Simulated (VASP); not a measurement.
# GeRu2C with LDA: from relaxation to properties, part 2 of 6

Wanted: the relaxed cell of GeRu2C and its properties. The cell is invented: it takes the structure of COD entry 1539492, ZrC (space group 225 there), with some of its atoms replaced by other elements, volume scaled by an estimate. It may not be a known or stable phase.

VASP 6.6.1, plane waves and PAW; the level of theory is named at each step.

So far. Step 2 (Rough relaxation of the start cell): It ends with a largest force of 0.039 eV/Å and a pressure of 0.21 GPa.

### 3. Relaxing cell and atoms (LDA)

Level of this step: LDA; plane waves and PAW (Ru_pv, Ge_d, C); invented cell (VASP).

Properties are meant for the cell that this level of theory prefers, so cell and atoms are relaxed first (ISIF = 3) until forces and stress are small; EDIFFG sets the threshold.

INCAR

```
SYSTEM = GeRu2C
PREC = Accurate
ENCUT = 520
EDIFF = 1E-06
NELM = 100
ISMEAR = 0
SIGMA = 0.05
LREAL = .FALSE.
ALGO = Normal
GGA = CA
NBANDS = 29
LORBIT = 11
LWAVE = .FALSE.
LCHARG = .FALSE.
KPAR = 2
IBRION = 2
NSW = 60
ISIF = 3
EDIFFG = -0.01
```

POSCAR

```
GeRu2C
1.0
    1.4449407806      0.8342371473      6.4763182059
   -1.4449407806      0.8342371473      6.4763182059
    0.0000000000     -1.6684742945      6.4763182059
Ru Ge C
2 1 1
Direct
    0.7694486592      0.7694486592      0.7694486592
    0.2305513408      0.2305513408      0.2305513408
    0.0000000000      0.0000000000      0.0000000000
    0.5000000000      0.5000000000      0.5000000000
```

KPOINTS

```
Automatic mesh
0
Gamma
8 8 8
0 0 0
```

The projector-augmented-wave data sets are Ru_pv, Ge_d and C (LDA family, release 64).

Launch:

```console
$ mpirun -np 2 vasp_std
```

What it wrote:

```text
[... set-up lines as in an earlier step ...]
 entering main loop
       N       E                     dE             d eps       ncg     rms          rms(c)
DAV:   1     0.486690845458E+03    0.48669E+03   -0.25564E+04  4751   0.346E+03
DAV:   2     0.893909720557E+01   -0.47775E+03   -0.46194E+03  3850   0.764E+02
DAV:   3    -0.369301469551E+02   -0.45869E+02   -0.43715E+02  4210   0.160E+02
DAV:   4    -0.387852587078E+02   -0.18551E+01   -0.18400E+01  4345   0.336E+01
DAV:   5    -0.388403055791E+02   -0.55047E-01   -0.55025E-01  4800   0.580E+00    0.309E+01
DAV:   6    -0.366894570641E+02    0.21508E+01   -0.17296E+01  4487   0.291E+01    0.824E+00
DAV:   7    -0.361125722500E+02    0.57688E+00   -0.47070E+00  4223   0.177E+01    0.896E+00
DAV:   8    -0.360134383550E+02    0.99134E-01   -0.59592E-01  4166   0.531E+00    0.190E+00
DAV:   9    -0.359916830256E+02    0.21755E-01   -0.44471E-02  4351   0.184E+00    0.254E-01
DAV:  10    -0.359918345772E+02   -0.15155E-03   -0.11017E-02  4246   0.684E-01    0.180E-01
DAV:  11    -0.359918221784E+02    0.12399E-04   -0.82167E-04  4942   0.338E-01    0.877E-02
DAV:  12    -0.359917921678E+02    0.30011E-04   -0.10131E-04  4855   0.112E-01    0.184E-02
DAV:  13    -0.359917922955E+02   -0.12777E-06   -0.14950E-05  4466   0.350E-02    0.595E-03
DAV:  14    -0.359917920856E+02    0.20994E-06   -0.14204E-06  2816   0.835E-03
   1 F= -.35991792E+02 E0= -.35989421E+02  d E =-.359918E+02
 curvature:   0.00 expect dE= 0.000E+00 dE for cont linesearch  0.000E+00
 trial: gam= 0.00000 g(F)=  0.252E-02 g(S)=  0.908E-02 ort = 0.000E+00 (trialstep = 0.100E+01)
 search vector abs. value=  0.116E-01
 bond charge predicted
       N       E                     dE             d eps       ncg     rms          rms(c)
DAV:   1    -0.360896277388E+02   -0.97835E-01   -0.30633E+00  4204   0.197E+01    0.243E+00
DAV:   2    -0.360233549298E+02    0.66273E-01   -0.43776E-01  3860   0.611E+00    0.105E+00
DAV:   3    -0.360041288275E+02    0.19226E-01   -0.56258E-02  4434   0.225E+00    0.494E-01
DAV:   4    -0.359989386651E+02    0.51902E-02   -0.20529E-02  4651   0.118E+00    0.209E-01
DAV:   5    -0.359987676420E+02    0.17102E-03   -0.10121E-03  4353   0.283E-01    0.151E-01
DAV:   6    -0.359986810019E+02    0.86640E-04   -0.33584E-04  4636   0.206E-01    0.344E-02
DAV:   7    -0.359986675343E+02    0.13468E-04   -0.69414E-05  4867   0.713E-02    0.136E-02
DAV:   8    -0.359986675610E+02   -0.26676E-07   -0.57132E-06  4338   0.220E-02
   2 F= -.35998668E+02 E0= -.35996208E+02  d E =-.687548E-02
[... from here on, the cycles between the ionic steps are left out ...]
   3 F= -.35998983E+02 E0= -.35996619E+02  d E =-.719131E-02
   4 F= -.36001439E+02 E0= -.35999306E+02  d E =-.245550E-02
   5 F= -.36001628E+02 E0= -.35999494E+02  d E =-.264426E-02
   6 F= -.36001616E+02 E0= -.35999481E+02  d E =-.263279E-02
   7 F= -.36001826E+02 E0= -.35999694E+02  d E =-.209744E-03
   8 F= -.36001864E+02 E0= -.35999739E+02  d E =-.247987E-03
   9 F= -.36001868E+02 E0= -.35999741E+02  d E =-.251657E-03
 curvature:  -0.80 expect dE=-0.319E-04 dE for cont linesearch -0.194E-05
 ZBRENT: bisectioning
 opt :   0.8869  next Energy=   -36.001883 (dE=-0.267E-03)
 bond charge predicted
       N       E                     dE             d eps       ncg     rms          rms(c)
DAV:   1    -0.360021141689E+02   -0.24540E-03   -0.90812E-03  3780   0.788E-01    0.113E-01
DAV:   2    -0.360019200143E+02    0.19415E-03   -0.44973E-04  4080   0.218E-01    0.492E-02
DAV:   3    -0.360018739836E+02    0.46031E-04   -0.93741E-05  4724   0.824E-02    0.247E-02
DAV:   4    -0.360018625847E+02    0.11399E-04   -0.35105E-05  4819   0.471E-02    0.987E-03
DAV:   5    -0.360018619725E+02    0.61218E-06   -0.32564E-06  3316   0.145E-02
  10 F= -.36001862E+02 E0= -.35999733E+02  d E =-.245788E-03
 curvature:  -6.22 expect dE=-0.767E-04 dE for cont linesearch -0.541E-04
 trial: gam=-0.05562 g(F)=  0.191E-05 g(S)=  0.104E-04 ort = 0.763E-04 (trialstep = 0.672E+00)
 search vector abs. value=  0.592E-05
 reached required accuracy - stopping structural energy minimisation
```

Elapsed: 12 min, on 2 MPI ranks of Intel Xeon Platinum 8259CL at 2.50GHz (Skylake/Cascade Lake), shared host; peak memory 0.68 GiB; 24 min of CPU time.

From OUTCAR (step 3):

```text
  LATTYP: Found a trigonal (rhomboedric) cell.
 ALAT       =     6.6877875999
 COS(alpha) =     0.9066390421

The static configuration has the point symmetry D_3d.

 Found     65 irreducible k-points:

   k-points           NKPTS =     65   k-points in BZ     NKDIM =     65   number of bands    NBANDS=     29

   dimension x,y,z NGX =    50 NGY =   50 NGZ =   50
   dimension x,y,z NGXF=   100 NGYF=  100 NGZF=  100

   ENCUT  =  520.0 eV  38.22 Ry    6.18 a.u.  12.43 12.43 12.43*2*pi/ulx,y,z

   NELECT =      46.0000    total number of electrons

 E-fermi :  11.6867

 k-point     1 :       0.0000    0.0000    0.0000
  band No.  band energies     occupation
    ...
     20       8.9441      2.00000
     21       9.9462      2.00000
     22       9.9462      2.00000
     23      10.8066      2.00000
     24      10.8066      2.00000
     25      13.0913      0.00000
     26      15.5130      0.00000
     27      15.5130      0.00000
     28      17.0108      0.00000
     29      20.6258      0.00000

 k-point     2 :       0.1250    0.0000    0.0000
  band No.  band energies     occupation
    ...
     20       9.2420      2.00000
     21       9.7940      2.00000
     22       9.8914      2.00000
     23      10.8730      2.00000
     24      10.9063      2.00000
     25      13.7214      0.00000
     26      15.3439      0.00000
     27      15.7029      0.00000
     28      17.5998      0.00000
     29      18.0828      0.00000

  Total        0.0160687      0.0160687     -0.0186404      0.0000000     -0.0000000      0.0000000
  in kB        0.5451546      0.5451549     -0.6324016      0.0000000     -0.0000000      0.0000000
  external PRESSURE =       0.1526360 kB  Pullay stress =       0.0000000 kB

  energy-cutoff  :      520.00
  volume of cell :       47.23
      direct lattice vectors                 reciprocal lattice vectors
     1.460175106  0.843032696  6.393982942     0.342424684  0.197698936  0.052132346
    -1.460175106  0.843032696  6.393982942    -0.342424684  0.197698936  0.052132346
    -0.000000000 -1.686065391  6.393982942     0.000000000 -0.395397871  0.052132346

 POSITION                                       TOTAL-FORCE (eV/Angst)
 -----------------------------------------------------------------------------------
     -0.00000      0.00000     14.77374        -0.000000      0.000000      0.004450
     -0.00000      0.00000      4.40821         0.000000     -0.000000     -0.004450
      0.00000      0.00000      0.00000        -0.000000     -0.000000      0.000000
     -0.00000      0.00000      9.59097        -0.000000     -0.000000      0.000000
 -----------------------------------------------------------------------------------
    total drift:                               -0.000000     -0.000000      0.000000

  FREE ENERGIE OF THE ION-ELECTRON SYSTEM (eV)
  ---------------------------------------------------
  free  energy   TOTEN  =       -36.0018619725 eV

  energy  without entropy=      -35.9976032823  energy(sigma->0) =      -35.99973263

 total charge
# of ion       s       p       d       tot
------------------------------------------
    1        0.321   6.310   6.196  12.828
    2        0.321   6.310   6.196  12.828
    3        1.156   1.181  10.107  12.444
    4        0.867   1.499   0.000   2.366
--------------------------------------------------
tot          2.666  15.300  22.500  40.466

[... 2 parts as in an earlier step ...]

[... 7 further parts left out ...]
```

CONTCAR:

```
GeRu2C
   1.00000000000000
     1.4601751064510804    0.8430326957156068    6.3939829417093197
    -1.4601751064510804    0.8430326957156068    6.3939829417093197
    -0.0000000000000000   -1.6860653913314381    6.3939829417094840
  Ru              Ge              C
     2     1     1
Direct
     0.7701896776485149    0.7701896776485149    0.7701896776485150
     0.2298103223514851    0.2298103223514851    0.2298103223514850
     0.0000000000000000    0.0000000000000000    0.0000000000000000
     0.5000000000000000    0.5000000000000000    0.5000000000000000
```

The steps of the relaxation:

| step | energy less that of the first step (eV) | largest force (eV/Å) | pressure (GPa) | volume (Å³) |
| --- | --- | --- | --- | --- |
| 1 | 0.0000 | 0.1617 | 0.91 | 46.84 |
| 2 | -0.0069 | 0.1086 | -1.24 | 47.29 |
| 3 | -0.0072 | 0.0998 | -1.52 | 47.38 |
| 4 | -0.0096 | 0.0752 | 0.80 | 47.12 |
| 5 | -0.0098 | 0.0411 | 0.32 | 47.18 |
| 6 | -0.0098 | 0.0373 | 0.17 | 47.18 |
| 7 | -0.0100 | 0.0084 | 0.10 | 47.21 |
| 8 | -0.0101 | 0.0224 | -0.05 | 47.24 |
| 9 | -0.0101 | 0.0187 | -0.04 | 47.24 |
| 10 | -0.0101 | 0.0044 | 0.02 | 47.23 |

| conventional cell, symmetrised | before | after | change |
| --- | --- | --- | --- |
| a (Å) | 2.890 | 2.920 | +1.1 % |
| b (Å) | 2.890 | 2.920 | +1.1 % |
| c (Å) | 19.429 | 19.182 | -1.3 % |
| volume (Å³/atom) | 11.71 | 11.81 | +0.8 % |

The atoms that moved most (Å, as changes of fractional coordinates times the final cell):

| atom | dx | dy | dz | length |
| --- | --- | --- | --- | --- |
| Ru2 | 0.000 | 0.000 | -0.014 | 0.014 |
| Ru1 | 0.000 | 0.000 | 0.014 | 0.014 |

Final coordinates:

```
Ru Ge C
1.0
     1.46018    0.84303    6.39398
    -1.46018    0.84303    6.39398
     0.00000   -1.68607    6.39398
Ru Ge C
2 1 1
Direct
  0.77019 0.77019 0.77019
  0.22981 0.22981 0.22981
  0.00000 0.00000 0.00000
  0.50000 0.50000 0.50000
```

Numbers from this step:

```
irreducible k-points            : 65
free energy (TOTEN)             : -36.00 eV
energy at zero smearing         : -36.00 eV
Fermi energy                    : 11.69 eV
pressure                        : 0.01526 GPa
SCF cycles over all ionic steps : 69
```

It ends with a largest force of 0.004 eV/Å and a pressure of 0.02 GPa.

### 4. Density, ELF and potential (LDA)

A single point on the relaxed cell gives a clean self-consistent state, with density, ELF and potential written out.

Changes to INCAR since step 3:

```diff
@@ -13,7 +13,5 @@
 LWAVE = .FALSE.
-LCHARG = .FALSE.
-KPAR = 2
-IBRION = 2
-NSW = 60
-ISIF = 3
-EDIFFG = -0.01
+LCHARG = .TRUE.
+ISIF = 2
+LELF = .TRUE.
+LVHAR = .TRUE.
```

POSCAR

```
GeRu2C
1.0
    1.4601751065      0.8430326957      6.3939829417
   -1.4601751065      0.8430326957      6.3939829417
    0.0000000000     -1.6860653913      6.3939829417
Ru Ge C
2 1 1
Direct
    0.7701896776      0.7701896776      0.7701896776
    0.2298103224      0.2298103224      0.2298103224
    0.0000000000      0.0000000000      0.0000000000
    0.5000000000      0.5000000000      0.5000000000
```

KPOINTS is that of step 3.

Launch:

```console
$ mpirun -np 2 vasp_std
```

What it wrote:

```text
[banner, memory and clock lines left out]
running    2 mpi-ranks, on    1 nodes
 distrk:  each k-point on    2 cores,    1 groups
 distr:  one band on    1 cores,    2 groups

 POSCAR found type information on POSCAR RuGeC
 POSCAR found :  3 types and       4 ions
 LDA part: xc-table for (Slater(with rela. corr.)+CA(PZ))
 , standard interpolation
|                                                                             |
|           W    W    AA    RRRRR   N    N  II  N    N   GGGG   !!!           |
|           W    W   A  A   R    R  NN   N  II  NN   N  G    G  !!!           |
|           W    W  A    A  R    R  N N  N  II  N N  N  G       !!!           |
|           W WW W  AAAAAA  RRRRR   N  N N  II  N  N N  G  GGG   !            |
|           WW  WW  A    A  R   R   N   NN  II  N   NN  G    G                |
|           W    W  A    A  R    R  N    N  II  N    N   GGGG   !!!           |
|                                                                             |
|     The number of bands has been changed from the values supplied in        |
|     The orbitals not found in the WAVECAR file will be initialized with     |
|     random numbers, which is usually adequate. For correlated               |
|     calculations, however, you should redo the groundstate calculation.     |
|     I found NBANDS = 29. Now, NBANDS = 30.                                  |
|                                                                             |

 POSCAR, INCAR and KPOINTS ok, starting setup
 FFT: planning ... GRIDC
 FFT: planning ... GRID_SOFT
 FFT: planning ... GRID
 WAVECAR not read
 entering main loop
       N       E                     dE             d eps       ncg     rms          rms(c)
DAV:   1     0.478912265753E+03    0.47891E+03   -0.25349E+04  4928   0.333E+03
DAV:   2     0.709996770483E+01   -0.47181E+03   -0.45341E+03  3996   0.738E+02
DAV:   3    -0.371313485669E+02   -0.44231E+02   -0.42408E+02  4444   0.154E+02
DAV:   4    -0.387901957686E+02   -0.16588E+01   -0.16512E+01  4386   0.311E+01
DAV:   5    -0.388386102696E+02   -0.48415E-01   -0.48399E-01  5126   0.535E+00    0.309E+01
DAV:   6    -0.366474666117E+02    0.21911E+01   -0.15078E+01  4664   0.277E+01    0.813E+00
DAV:   7    -0.361225381044E+02    0.52493E+00   -0.41180E+00  4380   0.168E+01    0.899E+00
DAV:   8    -0.360228243321E+02    0.99714E-01   -0.54365E-01  4342   0.511E+00    0.205E+00
DAV:   9    -0.360021305191E+02    0.20694E-01   -0.39644E-02  4490   0.177E+00    0.229E-01
DAV:  10    -0.360022379345E+02   -0.10742E-03   -0.93024E-03  4576   0.620E-01    0.171E-01
DAV:  11    -0.360022247599E+02    0.13175E-04   -0.74022E-04  5188   0.318E-01    0.812E-02
DAV:  12    -0.360021924641E+02    0.32296E-04   -0.97983E-05  5142   0.114E-01    0.168E-02
DAV:  13    -0.360021925673E+02   -0.10322E-06   -0.14785E-05  4730   0.347E-02    0.624E-03
DAV:  14    -0.360021923519E+02    0.21541E-06   -0.11756E-06  3114   0.765E-03
   1 F= -.36002192E+02 E0= -.36000063E+02  d E =-.425895E-02
```

Elapsed: 2.5 min, on 2 MPI ranks; peak memory 0.47 GiB; 5 min of CPU time.

Parts of OUTCAR (step 4):

```text
  LATTYP: Found a trigonal (rhomboedric) cell.
 ALAT       =     6.6125511965
 COS(alpha) =     0.9024781494

The static configuration has the point symmetry D_3d.

 Found     65 irreducible k-points:

   k-points           NKPTS =     65   k-points in BZ     NKDIM =     65   number of bands    NBANDS=     30

   ENCUT  =  520.0 eV  38.22 Ry    6.18 a.u.  12.29 12.29 12.29*2*pi/ulx,y,z

   NELECT =      46.0000    total number of electrons

 E-fermi :  11.6867

 k-point     1 :       0.0000    0.0000    0.0000
  band No.  band energies     occupation
    ...
     20       8.9441      2.00000
     21       9.9464      2.00000
     22       9.9464      2.00000
     23      10.8067      2.00000
     24      10.8067      2.00000
     25      13.0913      0.00000
     26      15.5129      0.00000
     27      15.5129      0.00000
     28      17.0108      0.00000
     29      20.6259      0.00000
    ...

 k-point     2 :       0.1250    0.0000   -0.0000
  band No.  band energies     occupation
    ...
     20       9.2420      2.00000
     21       9.7941      2.00000
     22       9.8916      2.00000
     23      10.8731      2.00000
     24      10.9065      2.00000
     25      13.7214      0.00000
     26      15.3439      0.00000
     27      15.7028      0.00000
     28      17.5998      0.00000
     29      18.0829      0.00000
    ...

  Total        0.0082123      0.0082123     -0.0354725      0.0000000     -0.0000000      0.0000000
  in kB        0.2786140      0.2786142     -1.2034577      0.0000000     -0.0000000      0.0000000
  external PRESSURE =      -0.2154098 kB  Pullay stress =       0.0000000 kB

  energy-cutoff  :      520.00
  volume of cell :       47.23
      direct lattice vectors                 reciprocal lattice vectors
     1.460175106  0.843032696  6.393982942     0.342424684  0.197698936  0.052132346
    -1.460175106  0.843032696  6.393982942    -0.342424684  0.197698936  0.052132346
     0.000000000 -1.686065391  6.393982942     0.000000000 -0.395397871  0.052132346

 POSITION                                       TOTAL-FORCE (eV/Angst)
 -----------------------------------------------------------------------------------
      0.00000      0.00000     14.77374        -0.000000      0.000000      0.004904
      0.00000      0.00000      4.40821        -0.000000     -0.000000     -0.004904
      0.00000      0.00000      0.00000        -0.000000     -0.000000     -0.000000
      0.00000      0.00000      9.59097         0.000000     -0.000000      0.000000
 -----------------------------------------------------------------------------------
    total drift:                                0.000000      0.000000     -0.000000

  FREE ENERGIE OF THE ION-ELECTRON SYSTEM (eV)
  ---------------------------------------------------
  free  energy   TOTEN  =       -36.0021923519 eV

  energy  without entropy=      -35.9979334060  energy(sigma->0) =      -36.00006288

[... 3 parts as in an earlier step ...]

[... 7 further parts left out ...]
```

This step gave:

- SCF cycles: 14
- bands: 30
- pressure: -0.02154 GPa

Valence electrons inside each PAW sphere by angular momentum. Sphere charges, by row:

| atom | s (e) | p (e) | d (e) | tot (e) |
| --- | --- | --- | --- | --- |
| Ru1 | 0.321 | 6.31 | 6.196 | 12.83 |
| Ru2 | 0.321 | 6.31 | 6.196 | 12.83 |
| Ge3 | 1.156 | 1.181 | 10.11 | 12.44 |
| C4 | 0.867 | 1.499 | 0 | 2.366 |

Electrostatic potential energy in the ac plane of the cell as run, not the conventional one, at fractional y = 0.000, with atoms of Ge within 0.2 Å of it. With pseudopotentials it is smooth inside the atoms' cores, unlike the true potential.

Ten even steps from '0' (-54 eV) to '9' (1 eV), each cell a mean:
```
002799878999999961
100379865799999996
720148974358999999
974236985224899999
998645898411489999
999977899730148999
877899999973014899
965689999997312599
984347999999742379
996313799999985458
999521269999998767
999841027999889988
999984113799756899
999998421489743479
999999853368962137
699999996457984002
169999999867997200
016999999998999710
```
Columns run along a (6.6 Å; values clipped at the 3rd and 97th percentile), rows up along c (6.6 Å). Atoms in or near the plane, at fractional coordinates: Ge at (0.00, 0.00).

Valence density in the ac plane of the cell as run, not the conventional one, at fractional y = 0.000, with atoms of Ge within 0.2 Å of it. It is the smooth field of the valence electrons, not physical close to the nuclei.

Ten steps, logarithmic in the rise over the least value, from '0' (0 e/Å³) to '9' (16 e/Å³), each cell a mean:
```
997311222100100137
799621233310000013
368752124542000001
125653123554200000
112343112566420000
111122111356642001
222111100135664200
134321000013565410
124542100001355531
113565310000123432
101466531000112232
100246653101111122
100024665211233211
000002466421245521
100000245531136763
310000013442125897
741000001232112699
973101111112111379
```
Columns run along a (6.6 Å), rows up along c (6.6 Å). Atoms in or near the plane, at fractional coordinates: Ge at (0.00, 0.00).

ELF in the ac plane of the cell as run, not the conventional one, at fractional y = 0.000, with atoms of Ge within 0.2 Å of it. It is the smooth field of the valence electrons, not physical close to the nuclei.

Ten even steps from '0' (0.17) to '9' (0.51), each cell a mean:
```
205961121000003795
500794034200001489
961388315631000247
698568623774100013
148877763687410000
003787665477641000
121267555448774100
034225644444787300
025653453344467620
003677444345533541
001477854545662132
000146784465676301
000014677357778841
210001477526876896
742000146622785379
984200013541388105
498410000232049600
349720000001016952
```
Columns run along a (6.6 Å), rows up along c (6.6 Å). Atoms in or near the plane, at fractional coordinates: Ge at (0.00, 0.00).

In this run the pressure is -0.02 GPa, small enough to go on.

(Part 2 of 6 ends here.)

[Lines on the potential files, build, host, timing and source positions are cut from VASP's logs without a mark.]

[Logs are printed without paths, hosts, clocks, repeated set-up lines and the standing remarks that a program may print on its own settings, such as how far it seeks lower states.]

[Hosts, paths, dates, database ids (printed as entryN), source tags and the programs' standing remarks are cut or masked in the printed files.]

[A measured line is paired with the nearest computed mode of its activity, which favours agreement.]

[In band tables of VASP the shares of atoms and orbitals are scaled to a sum of 1 inside the atoms' spheres.]
